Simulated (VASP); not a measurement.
# CH₃Br, self-consistent run: which settings are enough?

CH₃Br, molecule in box, 5 atoms in the cell. PBE; PAW potentials C, Br, H (PBE set). VASP 6.6.1. The cell is changed on purpose: last atom moved by 0.05 Å along z.

Wanted: energy within 10 meV/atom.

What the run is for: energy.

POSCAR:
```
H3CBr
1.0
   11.0000000000      0.0000000000      0.0000000000
    0.0000000000     12.0000000000      0.0000000000
    0.0000000000      0.0000000000     11.0000000000
C Br H
1 1 3
Direct
    0.4871500000      0.5199958300      0.5045454500
    0.5878227300      0.4126625000      0.4207636400
    0.5437681800      0.5908375000      0.5284454500
    0.4507863600      0.4801875000      0.5854181800
    0.4145409100      0.5447958300      0.4479181800
```

The series start from Plane-wave cutoff (eV): 520; Precision mode (PREC): Accurate; Electronic threshold (eV): 1e-6; Projection operators (LREAL): Auto, ROPT -0.00025; Support grid and gradient cutoff: ADDGRID=False GGA_COMPAT=False. Each series keeps the choices made before it, and each single choice may use up half of a tolerance.

## Plane-wave cutoff (eV)

| Plane-wave cutoff (eV) | Energy less reference (meV/atom) | SCF iterations | Time (s) |
|---|---|---|---|
| 400 | 4 | 25 | 52 |
| 460 | 3 | 25 | 66 |
| 520 | 2 | 25 | 85 |
| 600 | 1 | 25 | 100 |
| 720 (reference) | 0 | 25 | 131 |

## Precision mode (PREC)

| Precision mode (PREC) | Energy less reference (meV/atom) | SCF iterations | Time (s) |
|---|---|---|---|
| Low | 0 | 25 | 12 |
| Normal | 0 | 25 | 22 |
| Accurate (reference) | 0 | 25 | 52 |

## Electronic threshold (eV)

| Electronic threshold (eV) | Energy less reference (meV/atom) | SCF iterations | Time (s) |
|---|---|---|---|
| 0.001 | 2 | 13 | 5.7 |
| 0.0001 | 0 | 21 | 9.8 |
| 1e-5 | 0 | 23 | 11 |
| 1e-6 | 0 | 25 | 12 |
| 1e-7 | 0 | 27 | 13 |
| 1e-8 (reference) | 0 | 29 | 14 |

## Projection operators (LREAL)

| Projection operators (LREAL) | Energy less reference (meV/atom) | SCF iterations | Time (s) |
|---|---|---|---|
| Auto, ROPT -0.005 | 0 | 13 | 5.9 |
| Auto, ROPT -0.002 | 0 | 13 | 5.9 |
| Auto, ROPT -0.001 | 0 | 13 | 5.9 |
| Auto, ROPT -0.0005 | 0 | 13 | 5.9 |
| Auto, ROPT -0.00025 | 0 | 13 | 5.7 |
| Auto, ROPT -0.0001 | 0 | 13 | 6.2 |
| False (reference) | 0 | 13 | 6.0 |

## Support grid and gradient cutoff

| Support grid and gradient cutoff | Energy less reference (meV/atom) | SCF iterations | Time (s) |
|---|---|---|---|
| ADDGRID=False GGA_COMPAT=False | 0 | 13 | 5.9 |
| ADDGRID=True GGA_COMPAT=False | 0 | 13 | 8.0 |
| ADDGRID=False GGA_COMPAT=True | 0 | 13 | 5.8 |

## Question

The rows run from the loosest to the tightest (no order: support grid and gradient cutoff). For each series: choose the loosest value from which every tighter one stays within half of the tolerance; where there is no order, keep the first row unless others stay within half of the tolerance and take at least 30 % less time, and then take the fastest.

## Answer

- Plane-wave cutoff (eV): 400
- Precision mode (PREC): Low
- Electronic threshold (eV): 0.001
- Projection operators (LREAL): Auto, ROPT -0.005
- Support grid and gradient cutoff: ADDGRID=False GGA_COMPAT=False

## All choices together

| Input | Energy less reference (meV/atom) | Time (s) |
|---|---|---|
| the program's defaults (naive) | 9 | 16 |
| chosen settings | 6 | 5.9 |
| reference settings throughout | 0 | 156 |

The tolerance is met.

## The input

INCAR:
```
  GGA = PE
  ISMEAR = 0
  SIGMA = 0.03
  LWAVE = F
  LCHARG = F
  ISIF = 0
  PREC = Low
  LASPH = T
  LREAL = Auto
  ALGO = Normal
  EDIFF = 0.001
  NELM = 120
  GGA_COMPAT = F
  ENCUT = 400
  EFERMI = MIDGAP
  NELMDL = -8
  ROPT = -0.005 -0.005 -0.005
  ADDGRID = F
```

KPOINTS:
```
k-points
0
Gamma
  1 1 1
```

Commands:
```
cat potpaw_PBE.64/C/POTCAR potpaw_PBE.64/Br/POTCAR potpaw_PBE.64/H/POTCAR > POTCAR
mpirun -np 1 vasp_gam > vasp.out
```

The naive input happens to agree within the tolerance here, in 16 s.

The chosen input took VASP 6.6.1 5.9 s on 1 core (Intel Xeon Platinum 8488C (Sapphire Rapids)), a shared host.

## An input that fails: too few electronic steps

The electronic loop stops at its limit of 7 steps.

Changes against the starting input:
```
- NELM = 120
+ NELM = 7
```
